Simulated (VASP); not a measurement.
Method: PBE GGA, VASP's PBE PAW potentials (set 64) (plane waves; VASP).

VASP ran on this input.

INCAR:
```
# general
SYSTEM=LiCl
PREC  =Accurate
ENCUT =520
LREAL =.False.
LASPH =.True.

# electronic loop
EDIFF =1E-6
NELM  =100
ALGO  =Normal

# smearing
ISMEAR=0
SIGMA =0.05

# functional
GGA   =PE

# ions
ISIF  =2

# output
LWAVE =.False.
LCHARG=.False.
```

**POSCAR**
```
LiCl
1.0
  0.0000000000   2.5829500000   2.6094630000
  2.6234530000   0.0000000000   2.6094630000
  2.6234530000   2.5829500000   0.0000000000
Li Cl
1 1
direct
  0.0000000000   0.0000000000   0.0000000000
  0.4897080000   0.5102920000   0.5102920000
```

### KPOINTS
```
K-points
0
Gamma
 8 8 8
```

POTCAR, in this order: Li_sv Cl (PBE.64 set). Program: vasp_std.

Output of the run:

OSZICAR:
```
       N       E                     dE             d eps       ncg     rms          rms(c)
DAV:   1     0.442746736157E+02    0.44275E+02   -0.42167E+03  1710   0.102E+03
DAV:   2    -0.540931070998E+01   -0.49684E+02   -0.47543E+02  2338   0.162E+02
DAV:   3    -0.740979067754E+01   -0.20005E+01   -0.19980E+01  2158   0.385E+01
DAV:   4    -0.745090110101E+01   -0.41110E-01   -0.41072E-01  2615   0.568E+00
DAV:   5    -0.745132915161E+01   -0.42805E-03   -0.42803E-03  2205   0.527E-01    0.234E+00
DAV:   6    -0.737438669507E+01    0.76942E-01   -0.19251E-01  1910   0.253E+00    0.168E+00
DAV:   7    -0.737646229440E+01   -0.20756E-02   -0.60697E-02  2484   0.158E+00    0.919E-01
DAV:   8    -0.738123057453E+01   -0.47683E-02   -0.93860E-03  1891   0.826E-01    0.142E-01
DAV:   9    -0.738122624838E+01    0.43262E-05   -0.36344E-04  2290   0.172E-01    0.468E-02
DAV:  10    -0.738130547328E+01   -0.79225E-04   -0.13261E-04  1835   0.104E-01    0.255E-02
DAV:  11    -0.738131152955E+01   -0.60563E-05   -0.71620E-06  2546   0.255E-02    0.501E-03
DAV:  12    -0.738131249111E+01   -0.96156E-06   -0.37585E-07  1720   0.577E-03
   1 F= -.73813125E+01 E0= -.73813125E+01  d E =-.474552E-13
```

File OUTCAR:
```
------------------------ aborting loop because EDIFF is reached ----------------------------------------
  FORCE on cell =-STRESS in cart. coord.  units (eV):
  Direction    XX          YY          ZZ          XY          YZ          ZX
  --------------------------------------------------------------------------------------
  Total       -0.2595832     -0.2006120     -0.2535809      0.0000000      0.0000000      0.0000000
  in kB      -11.7602529     -9.0886020    -11.4883245      0.0000000      0.0000000      0.0000000
  external PRESSURE =     -10.7790598 kB  Pullay stress =       0.0000000 kB
  volume of cell :       35.36
      direct lattice vectors                 reciprocal lattice vectors
     0.000000000  2.582950000  2.609463000    -0.190588511  0.193577111  0.191610304
     2.623453000  0.000000000  2.609463000     0.190588511 -0.193577111  0.191610304
     2.623453000  2.582950000  0.000000000     0.190588511  0.193577111 -0.191610304
  FREE ENERGIE OF THE ION-ELECTRON SYSTEM (eV)
  ---------------------------------------------------
  free  energy   TOTEN  =        -7.3813124911 eV

  energy  without entropy=       -7.3813124911  energy(sigma->0) =       -7.38131249
```
(Selected blocks of OUTCAR.)

The compound is LiCl in the rock salt structure. The cell was not relaxed at this level, atoms are displaced from their ideal sites.
